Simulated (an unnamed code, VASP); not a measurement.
**Ta2NF2: VASP beside the unnamed code**

Aim: how closely do two programs agree when they are given the same cell, functional and k mesh? Of the first pair: The structure shown is the start of the unnamed-code relaxation below; VASP solves that cell, so the two are compared at the walk's first step.

Main program and level: unnamed code; plane waves, with VASP 6.6.1 beside it; PBE.

## 1. Set-up

The cell holds 5 atoms: 1 N, 2 Ta and 2 F. Cell: a = 3.304 Å, b = 3.304 Å, c = 33.200 Å, α = 90.0°, β = 90.0°, γ = 120.0°. Vacuum lies along c.

Structure file:

```
N Ta F
1.0
     3.30377    0.00000    0.00000
    -1.65189    2.86115    0.00000
     0.00000    0.00000   33.20000
N Ta F
1 2 2
Direct
  0.00000 0.00000 0.30120
  0.33333 0.66667 0.33103
  0.66667 0.33333 0.27138
  0.66667 0.33333 0.37112
  0.33333 0.66667 0.23129
```

## 2. The unnamed code: relaxation, PBE

The unnamed code runs on its PAW soft_1 files.

The two programs are compared at the cell with which this relaxation starts, whose forces are those of its first step.

input.yaml reads:

```yaml
crystal:
  lattice:
    - [3.3037724206, 0.0, 0.0]
    - [-1.6518862103, 2.8611508446, 0.0]
    - [0.0, 0.0, 33.2]
  atoms:
    - { symbol: "N", position: [0.0, 0.0, 0.3012048193] }
    - { symbol: Ta, position: [0.3333333333, 0.6666666667, 0.3310335782] }
    - { symbol: Ta, position: [0.6666666667, 0.3333333333, 0.2713760604] }
    - { symbol: F, position: [0.6666666667, 0.3333333333, 0.3711244743] }
    - { symbol: F, position: [0.3333333333, 0.6666666667, 0.2312851643] }
  periodic: [true, true, false]
kpoints:
  mp_grid: { grid: [12, 12, 1] }
hamiltonian:
  xc: pbe
  pseudopotentials: { kind: paw, paw: { folder: soft_1 } }
scf:
  occupations: { method: methfessel_paxton, width: 0.2 }
output:
  forces: true
  stress: true
  eigenvalues: true
  write_density: true
  write_potential: true
  elf: true
  volumetric_format: npy
relax:
  adjacent_minimum: "off"
  f_tol: 0.001
  max_steps: 60
  cell: { stress_2d_tol: 0.002 }
```

Command:

```bash
> dft run input.yaml --threads 8 --pin off --max-ram 16384MiB --backend cpu --events-out ev --progress --plain --runs-dir out
```

Numbers of over 12 decimals in the logs are rounded to 6 here.

Output:

```text
Engine: dft, aarch64-unknown-linux-gnu
Pseudopotentials: kind: paw
Pseudopotential: N, paw, valence charge 5, recommended cutoff 420 eV (normal), soft_1/N.paw
Pseudopotential: Ta, paw, valence charge 13, recommended cutoff 420 eV (normal), soft_1/Ta.paw
Pseudopotential: F, paw, valence charge 7, recommended cutoff 420 eV (normal), soft_1/F.paw
Functional definition: PBE
  parameter kappa = 0.804
  parameter beta = 0.066725
  exchange = pbe_x(kappa = kappa, mu = beta*pi^2/3)
  correlation = pbe_c(beta = beta)
Crystal: 5 atoms, lattice volume = 313.826 Å³
Basis set: ecut = 420 eV, 6243 PW (Γ), exchange–correlation on 48×48×450 points (8 copies of the dense FFT grid, shifted against one another)
Bands: 28, of which v1, the nominal top of the filled ones, is band 23 counted from 1 (22 counted from 0)
Symmetry: 12 space group operations
Space group: P-3m1 (ITA 164), of the structure as read, at distance tolerance 6.8e-5 Å
k-points: 19 of 144
Non-local potential: N, projectors of the file, l = 0: 2, l = 1: 2, l = 2: 1
Non-local potential: Ta, projectors of the file, l = 0: 3, l = 1: 2, l = 2: 2, l = 3: 1
Non-local potential: F, projectors of the file, l = 0: 2, l = 1: 2, l = 2: 1
PAW form: soft (Blöchl's): semilocal exchange-correlation on the pseudo side does not see the compensation charge
PAW one-centre angular grid: N, 110 points (default); XC on 64 Gauss nodes
PAW one-centre angular grid: Ta, 590 points (default); XC on 64 Gauss nodes
PAW one-centre angular grid: F, 110 points (default); XC on 64 Gauss nodes
Initial density: superposition of atomic densities (neutral atoms: chi_scale 0, normalization atom)
Initial wavefunctions: pseudopotential atomic-orbital guess
Functional: x = pbe(κ = 0.804, μ = 0.219515), c = pbe(β = 0.066725)
SCF iter   1: F=—  HF=-21872.797992 eV  |F-HF|=—  |Δ(HF+E_count)|=         —  Δρ=5.55e-2  dr2=1.36e1  ethr=3.10e-3  ⟨swp⟩=10.3  Hψ=3464  notcnv=0
preconditioner: auto → LDOS  [metal: Δε(μ)=0.083 eV  Ē_g=10.243 eV  σ=0.200 eV  W_gap=0.34  n_scr=20 (ndim 8)  ℏωp=10.5 eV  f_vac=0.776  D(μ)=2.10/eV (n_scr^D=10)  β→1.0]
SCF iter   2: F=—  HF=-21870.707294 eV  |F-HF|=—  |Δ(HF+E_count)|=    2.09e0  S|Δr|=    0.00e0  Δρ=4.79e-2  dr2=5.28e0  ethr=3.10e-3  ⟨swp⟩=5.4  Hψ=1985  notcnv=0  defer=12
SCF iter   3: F=—  HF=-21869.343690 eV  |F-HF|=—  |Δ(HF+E_count)|=    1.36e0  S|Δr|=    0.00e0  Δρ=1.37e-2  dr2=3.85e-1  ethr=3.10e-3  ⟨swp⟩=4.4  Hψ=1699  notcnv=0  defer=9
SCF iter   4: F=—  HF=-21869.232043 eV  |F-HF|=—  |Δ(HF+E_count)|=   1.12e-1  S|Δr|=    0.00e0  Δρ=1.95e-3  dr2=1.14e-2  ethr=8.56e-4  ⟨swp⟩=2.9  Hψ=1092  notcnv=0  defer=9
SCF iter   5: F=—  HF=-21869.235082 eV  |F-HF|=—  |Δ(HF+E_count)|=   3.04e-3  S|Δr|=    0.00e0  Δρ=5.14e-4  dr2=9.49e-4  ethr=2.53e-5  ⟨swp⟩=3.4  Hψ=1334  notcnv=0  defer=9
SCF iter   6: F=—  HF=-21869.234984 eV  |F-HF|=—  |Δ(HF+E_count)|=   9.78e-5  S|Δr|=    0.00e0  Δρ=1.50e-4  dr2=4.13e-5  ethr=2.11e-6  ⟨swp⟩=3.3  Hψ=1132  notcnv=0  defer=9
SCF iter   7: F=—  HF=-21869.234859 eV  |F-HF|=—  |Δ(HF+E_count)|=   1.25e-4  S|Δr|=    0.00e0  Δρ=3.73e-5  dr2=4.57e-6  ethr=9.18e-8  ⟨swp⟩=3.6  Hψ=1304  notcnv=0  defer=9
SCF iter   8: F=—  HF=-21869.234861 eV  |F-HF|=—  |Δ(HF+E_count)|=   2.30e-6  S|Δr|=    0.00e0  Δρ=8.29e-6  dr2=3.05e-7  ethr=1.02e-8  ⟨swp⟩=3.2  Hψ=1190  notcnv=0  defer=9
SCF iter   9: F=-21869.234861 eV  HF=-21869.234861 eV  |F-HF|=3.47e-8  |Δ(HF+E_count)|=   3.89e-7  S|Δr|=    0.00e0  Δρ=1.71e-6  dr2=1.15e-8  ethr=2.22e-10  ⟨swp⟩=26.9  Hψ=7221  notcnv=0
SCF 1 converged in 9 iterations: F = -21869.234861 eV  dr2 = 1.15e-8
  greatest PAW one-centre occupation: 0.999 electrons in one spin orbital (limit 2), on the Ta atom at site 2 (counted from 0), in its partial waves of l = 0
relax step   1: F+E_penalty+E_count = -21869.23486148 eV  Δ(F+E_penalty+E_count) = +0.000e0 eV  max|allowed force component| = 1.942e-2 eV/Å  Δτ_max = 0.0000 Å  P = -0.066 N/m  Ω = 313.826 Å³  fix = [c, alpha, beta]  reactions: c -0.000 N/m  (9 SCF iters, dr2 threshold 1.00e-7 eV, accepted)
[...]
relax step   4: F+E_penalty+E_count = -21869.23501462 eV  Δ(F+E_penalty+E_count) = -1.288e-5 eV  max|allowed force component| = 3.430e-4 eV/Å  Δτ_max = 0.0001 Å  P = +0.001 N/m  Ω = 313.535 Å³  energy of the carried Pulay correction = +1.144e-4 eV  fix = [c, alpha, beta]  reactions: c +0.000 N/m  (4 SCF iters, dr2 threshold 3.45e-10 eV, accepted)
[...]
relax step   5: F+E_penalty+E_count = -21869.23492611 eV  Δ(F+E_penalty+E_count) = +8.851e-5 eV  max|allowed force component| = 3.487e-4 eV/Å  Δτ_max = 0.0000 Å  P = -0.002 N/m  Ω = 313.535 Å³  fix = [c, alpha, beta]  reactions: c -0.000 N/m  stress off target by 1.90e-3 N/m on what of the cell is left free  SCF on the basis re-selected at this cell (its energy is not comparable with the rows above)  (6 SCF iters)
basis re-selected at this cell: Δ(F+E_penalty+E_count) = +8.851e-5 eV, ΔP = -0.003 N/m vs the last step (what re-selecting the basis moved, of the pressure what is left beyond the Pulay correction that the steps carried, after the strain that the cell walked since its last selection, with what the two solves' SCF thresholds leave and, on support functions, any second-order correction that the steps lacked; it is no m [...]
WARN: The input density's exchange-correlation potential varies sharply where the density is thin. Do not read a vacuum level from v_tot or v_xc, or from such a field of the output density. On a cell that repeats whose density bears no net charge and no dipole along the vacuum's axis use v_es (v_loc + v_h of the components); under efield.dipole_correction with no amplitude use v_es + v_field, which holds any external [...]
SCF converged after 6 iterations
Stability not checked: this state was not tested for a lower state beside it, because cold or Methfessel-Paxton smearing, or corrected tetrahedra, fill the levels in a way that the test cannot read (fill_not_monotonic; see scf.lower_state_search)
Free energy (F): -21869.234926 eV
Harris-Foulkes:  -21869.234926 eV  (|F-HF|=3.64e-11)
Internal energy: -21869.238580 eV  (E = F + TS)
E sigma→0 (E₀):  -21869.235839 eV
Entropy (-TS):   0.003654 eV (0.731 meV/atom)
Fermi energy:    -3.631484 eV
--- Per-component energies (eV) ---
  E_band       = -1158.912112
  E_kinetic    = 1316.420989
  E_local      = -128563.667603  (includes V_loc(G=0)·N_el)
  E_nonlocal   = 186.940996
  E_hartree    = 63506.809701
  E_xc         = -856.575577
  E_vxc        = -741.082600  (∫ρ·V_xc dr)
  E_paw        = -17146.852562  (= ΣΔE_a)
  E_vpaw       = -371.145730  (= ΣTr[D̂ρ^β])
  E_aug_tail   = 0.002468  (compensation charges beyond the density's cutoff)
  E_ewald      = 59687.683008
  E_smearing   = 0.003654  (= −TS)
  E_closure    = 0.000000  (closes the sum)
  Σ components = -21869.234926   (vs F -21869.234926, Δ=0.00e0)
--- Forces (eV/Å), atoms counted from 1 ---
  atom   1  N      0.00000000     0.00000000     0.00000000
  atom   2  Ta    -0.00000000    -0.00000000     0.00034868
  atom   3  Ta     0.00000000     0.00000000    -0.00034868
  atom   4  F      0.00000000     0.00000000    -0.00008810
  atom   5  F      0.00000000    -0.00000000     0.00008810
  max |Σ_I F_I| component: 2.31e-18 eV/Å
--- 2D stress c σ (N/m, compression-positive) ---
       -0.001903       0.000000       0.000000
        0.000000      -0.001903       0.000000
        0.000000       0.000000      -0.000000
  P = ½ c Tr σ = -0.0019 N/m
--- Band table (eV; the first three rows and the last of 19) ---
  k-point 0: bands = [... 19 lower, -9.9953, -6.0444, -6.0444, -4.3226, -3.7445, -2.4378, -1.9890, -1.9890, ... 1 higher]
  k-point 1: bands = [... 19 lower, -9.9663, -6.2068, -5.9087, -4.1389, -3.4211, -2.6513, -2.4372, -2.0053, ... 1 higher]
  k-point 2: bands = [... 19 lower, -9.9462, -6.5309, -5.5274, -3.9715, -2.9479, -2.7529, -2.4866, -1.9666, ... 1 higher]
  k-point 18: bands = [... 19 lower, -10.1067, -5.2549, -5.2549, -5.1692, -1.5898, -1.5898, -1.2657, -0.4572, ... 1 higher]
--- Relaxed structure (4 steps of the walk, 3 accepted, 1 SCFs on fresh bases) ---
  F+E_penalty+E_count = -21869.23492611 eV   max|allowed force component| = 3.487e-4 eV/Å   (the final SCF, on the basis selected at the relaxed cell)
  cell:  # Å, volume = 313.5348 Å³
    - [3.302239, 0, 0]
    - [-1.651120, 2.859823, 0]
    - [0, 0, 33.2]
  atoms:
    - { symbol: N, position: [0, 0, 0.3012048193] }
    - { symbol: Ta, position: [0.333333, 0.666667, 0.331063] }
    - { symbol: Ta, position: [0.666667, 0.333333, 0.271347] }
    - { symbol: F, position: [0.666667, 0.333333, 0.371175] }
    - { symbol: F, position: [0.333333, 0.666667, 0.231235] }
```

Run time: 8.4 s. Hardware: 8 threads of Arm Neoverse V2, shared host; peak memory 0.92 GiB.

Reading the cycles: dr2 is the Hartree energy of the density residual (eV), the measure of convergence; HF is the Harris–Foulkes estimate of the energy, which meets the free energy F at convergence.

## 3. VASP: single point, PBE, start cell, pair 1

The same cell, functional, mesh and smearing now go to VASP, with its own data sets.

Lines of VASP's logs that name or quote its potential files are left out.

INCAR reads:

```
SYSTEM = Ta2NF2
PREC = Accurate
ENCUT = 520
EDIFF = 1E-06
NELM = 120
ISMEAR = 1
SIGMA = 0.2
LREAL = .FALSE.
ALGO = Normal
GGA = PE
NBANDS = 26
LASPH = .TRUE.
LORBIT = 11
LWAVE = .FALSE.
LCHARG = .FALSE.
ISIF = 2
LDIPOL = .TRUE.
IDIPOL = 3
DIPOL = 0.5 0.5 0.301
LVHAR = .TRUE.
GGA_COMPAT = .FALSE.
NELMDL = -8
KPAR = 2
```

POSCAR reads:

```
Ta2NF2
1.0
    3.3037720000      0.0000000000      0.0000000000
   -1.6518860000      2.8611510000      0.0000000000
    0.0000000000      0.0000000000     33.2000000000
N Ta F
1 2 2
Direct
    0.0000000000      0.0000000000      0.3012048193
    0.3333333333      0.6666666667      0.3310335843
    0.6666666667      0.3333333333      0.2713760542
    0.6666666667      0.3333333333      0.3711244880
    0.3333333333      0.6666666667      0.2312851506
```

KPOINTS reads:

```
Automatic mesh
0
Gamma
12 12 1
0 0 0
```

PAW data sets: N, Ta_pv and F (PBE family, release 64).

Command:

```bash
> mpirun -np 2 vasp_std
```

Output:

```text
[banner, memory and clock lines left out]
running    2 mpi-ranks, on    1 nodes
 distrk:  each k-point on    1 cores,    2 groups
 distr:  one band on    1 cores,    1 groups

 POSCAR found type information on POSCAR N TaF
 POSCAR found :  3 types and       5 ions
 LDA part: xc-table for (Slater+PW92), standard interpolation
 POSCAR, INCAR and KPOINTS ok, starting setup
 FFT: planning ... GRIDC
 FFT: planning ... GRID_SOFT
 FFT: planning ... GRID
 WAVECAR not read
 entering main loop
       N       E                     dE             d eps       ncg     rms          rms(c)
DAV:   1     0.382064793287E+03    0.38206E+03   -0.19933E+04  1196   0.123E+03
DAV:   2    -0.577642427059E+00   -0.38264E+03   -0.37653E+03  1290   0.314E+02
DAV:   3    -0.474718637557E+02   -0.46894E+02   -0.46520E+02  1224   0.110E+02
DAV:   4    -0.486040308679E+02   -0.11322E+01   -0.11184E+01  1302   0.183E+01
DAV:   5    -0.486280655417E+02   -0.24035E-01   -0.23975E-01  1312   0.243E+00
DAV:   6    -0.486287389930E+02   -0.67345E-03   -0.67295E-03  1320   0.422E-01
DAV:   7    -0.486287653713E+02   -0.26378E-04   -0.26374E-04  1336   0.771E-02
DAV:   8    -0.486287666091E+02   -0.12378E-05   -0.12377E-05  1200   0.168E-02    0.296E+01
DAV:   9    -0.434131868931E+02    0.52156E+01   -0.31393E+01  1256   0.333E+01    0.130E+01
DAV:  10    -0.432186436206E+02    0.19454E+00   -0.18122E+00  1176   0.876E+00    0.609E+00
DAV:  11    -0.431889550086E+02    0.29689E-01   -0.19320E-01  1258   0.283E+00    0.659E-01
DAV:  12    -0.431806696922E+02    0.82853E-02   -0.44228E-02  1300   0.117E+00    0.286E-01
DAV:  13    -0.431796875610E+02    0.98213E-03   -0.51093E-03  1228   0.509E-01    0.129E-01
DAV:  14    -0.431792504921E+02    0.43707E-03   -0.10816E-03  1294   0.200E-01    0.554E-02
[...]
DAV:  18    -0.431795485669E+02   -0.15675E-03   -0.28885E-05  1280   0.320E-02    0.642E-03
DAV:  19    -0.431797012449E+02   -0.15268E-03   -0.10788E-05  1046   0.140E-02    0.292E-03
DAV:  20    -0.431797735881E+02   -0.72343E-04   -0.30307E-06   986   0.776E-03    0.183E-03
DAV:  21    -0.431798493675E+02   -0.75779E-04   -0.38885E-06   892   0.494E-03    0.681E-04
DAV:  22    -0.431798662979E+02   -0.16930E-04   -0.76222E-07   840   0.255E-03    0.514E-04
DAV:  23    -0.431798738488E+02   -0.75509E-05   -0.33180E-07   784   0.161E-03    0.249E-04
DAV:  24    -0.431798765070E+02   -0.26582E-05   -0.12039E-07   754   0.117E-03    0.225E-04
DAV:  25    -0.431798774997E+02   -0.99265E-06   -0.37418E-08   704   0.564E-04
   1 F= -.43179877E+02 E0= -.43181037E+02  d E =0.347930E-02
```

Parts of OUTCAR (step 3):

```text
ion  position               nearest neighbor table
   1  0.000  0.000  0.301-   2 2.15   2 2.15   3 2.15   3 2.15   2 2.15   3 2.15
   2  0.333  0.667  0.331-   1 2.15   1 2.15   1 2.15   4 2.33   4 2.33   4 2.33   3 2.75   3 2.75
                             3 2.75
   3  0.667  0.333  0.271-   1 2.15   1 2.15   1 2.15   5 2.33   5 2.33   5 2.33   2 2.75   2 2.75
                             2 2.75
   4  0.667  0.333  0.371-   2 2.33   2 2.33   2 2.33
   5  0.333  0.667  0.231-   3 2.33   3 2.33   3 2.33

  LATTYP: Found a hexagonal cell.
 ALAT       =     3.3037720000
 C/A-ratio  =    10.0491196124

 Subroutine GETGRP returns: Found 12 space group operations
 (whereof  6 operations were pure point group operations)

The static configuration has the point symmetry C_3v.
 The point group associated with its full space group is D_3d.

 Found     19 irreducible k-points:

   k-points           NKPTS =     19   k-points in BZ     NKDIM =     19   number of bands    NBANDS=     26

   dimension x,y,z NGX =    28 NGY =   28 NGZ =  250
   dimension x,y,z NGXF=    56 NGYF=   56 NGZF=  500

   ENCUT  =  520.0 eV  38.22 Ry    6.18 a.u.   6.14  6.14 61.73*2*pi/ulx,y,z

   NELECT =      41.0000    total number of electrons

 k-points in reciprocal lattice and weights: Automatic mesh
   0.00000000  0.00000000  0.00000000       0.007
   0.08333333  0.00000000  0.00000000       0.042
   0.16666667  0.00000000  0.00000000       0.042
   0.25000000  0.00000000  0.00000000       0.042
   0.33333333  0.00000000  0.00000000       0.042
   0.41666667  0.00000000  0.00000000       0.042
   0.50000000  0.00000000  0.00000000       0.021
   0.08333333  0.08333333  0.00000000       0.042
   0.16666667  0.08333333  0.00000000       0.083
[...]
0.33333333  0.25000000  0.00000000       0.083
   0.33333333  0.33333333  0.00000000       0.014

 dipolmoment           0.000000      0.000000     -0.000003 electrons x Angstroem

 average (electrostatic) potential at core
       1 -73.0622       2 -45.9142       3 -45.9142       4 -84.0890       5 -84.0890

 E-fermi :  -1.6600

 k-point     1 :       0.0000    0.0000    0.0000
  band No.  band energies     occupation
    ...
     18      -7.9864      2.00000
     19      -4.0791      2.00000
     20      -4.0791      2.00000
     21      -2.3396      2.00002
     22      -1.7557      1.71606
     23      -0.4349     -0.00000
     24      -0.0163     -0.00000
     25      -0.0163     -0.00000
     26       0.6713     -0.00000

 k-point     2 :       0.0833    0.0000    0.0000
  band No.  band energies     occupation
    ...
     17      -8.2142      2.00000
     18      -7.9576      2.00000
     19      -4.2383      2.00000
     20      -3.9429      2.00000
     21      -2.1562      2.00252
     22      -1.4354     -0.06730
     23      -0.6522     -0.00000
     24      -0.4561     -0.00000
     25      -0.0316     -0.00000
     26       0.6405     -0.00000

 k-point     3 :       0.1667    0.0000    0.0000
  band No.  band energies     occupation
    ...
     17      -8.3398      2.00000
     18      -7.9386      2.00000
     19      -4.5578      2.00000
     20      -3.5610      2.00000
     21      -1.9898      2.04168
     22      -0.9719     -0.00001
     23      -0.7578     -0.00000
     24      -0.4991     -0.00000
     25       0.0066     -0.00000
     26       0.8742     -0.00000

  Total        0.1816535      0.1816536      0.1305349     -0.0000000      0.0000000      0.0000000
  in kB        0.9273966      0.9273969      0.6664204     -0.0000000      0.0000000      0.0000000
  external PRESSURE =       0.8404046 kB  Pullay stress =       0.0000000 kB

  energy-cutoff  :      520.00
  volume of cell :      313.83
      direct lattice vectors                 reciprocal lattice vectors
     3.303772000  0.000000000  0.000000000     0.302684326  0.174754845  0.000000000
    -1.651886000  2.861151000  0.000000000     0.000000000  0.349509690  0.000000000
     0.000000000  0.000000000 33.200000000     0.000000000  0.000000000  0.030120482

 POSITION                                       TOTAL-FORCE (eV/Angst)
 -----------------------------------------------------------------------------------
      0.00000      0.00000     10.00000        -0.000000      0.000000      0.000000
     -0.00000      1.90743     10.99031        -0.000000      0.000000      0.056781
      1.65189      0.95372      9.00968        -0.000000      0.000000     -0.056781
      1.65189      0.95372     12.32133        -0.000000      0.000000      0.028491
     -0.00000      1.90743      7.67867         0.000000     -0.000000     -0.028491
 -----------------------------------------------------------------------------------
    total drift:                               -0.000000     -0.000000      0.000010

  FREE ENERGIE OF THE ION-ELECTRON SYSTEM (eV)
  ---------------------------------------------------
  free  energy   TOTEN  =       -43.1798774997 eV

  energy  without entropy=      -43.1833567990  energy(sigma->0) =      -43.18103727

 vacuum level on the upper side and lower side of the slab         2.019         2.019

 total charge
# of ion       s       p       d       tot
------------------------------------------
    1        1.236   2.535   0.000   3.771
    2        0.265   6.153   2.533   8.951
    3        0.265   6.153   2.533   8.951
    4        1.739   4.330   0.000   6.069
    5        1.739   4.330   0.000   6.069
--------------------------------------------------
tot          5.245  23.501   5.066  33.812

[... 3 further parts left out ...]
```

This run has no spin polarisation. Its electron count is odd, so without a moment it is a metal by construction.

## 4. Side by side

Known differences besides the potentials themselves: the unnamed code cuts the interaction across the vacuum, VASP repeats the sheet with a dipole correction (LDIPOL); the data sets hold 45 valence electrons in the unnamed code (on its PAW soft_1 files) and 41 in VASP; the cutoff is 420 eV in the unnamed code and 520 eV in VASP. Total energies have different zeros and are not compared.

Forces (eV/Å; atoms numbered as in POSCAR):

| atom | unnamed code x, y, z | VASP x, y, z |
| --- | --- | --- |
| N1 | 0.000, 0.000, 0.000 | 0.000, 0.000, 0.000 |
| Ta2 | 0.000, 0.000, 0.019 | 0.000, 0.000, 0.057 |
| Ta3 | 0.000, 0.000, -0.019 | 0.000, 0.000, -0.057 |
| F4 | 0.000, 0.000, 0.001 | 0.000, 0.000, 0.028 |
| F5 | 0.000, 0.000, -0.001 | 0.000, 0.000, -0.028 |

The forces differ by 17 meV/Å r.m.s., where the r.m.s. force is 0.007 eV/Å in the unnamed code and 0.023 eV/Å in VASP: the atoms lie near their places of rest in the unnamed code, so a percentage would say little (all taken over all components). Where the cell holds vacuum, a pressure given here is an average over it and none of the material.

## 5. The unnamed code: relaxation, PBE

This run makes the geometry at which the two programs are then compared.

The structure compared here is the end of the unnamed-code relaxation.

This is the run of step 2 again, met here at its other cell.

(Continued in part 2 of 2.)

[Lines on the potential files, build, host, timing and source positions are cut from VASP's logs without a mark.]

[Logs are printed without paths, hosts, clocks, repeated set-up lines and the standing remarks that a program may print on its own settings, such as how far it seeks lower states.]

[Hosts, paths, dates, database ids (printed as entryN), source tags and the programs' standing remarks are cut or masked in the printed files.]

[VASP runs that did not converge can be left out without a line of their own.]
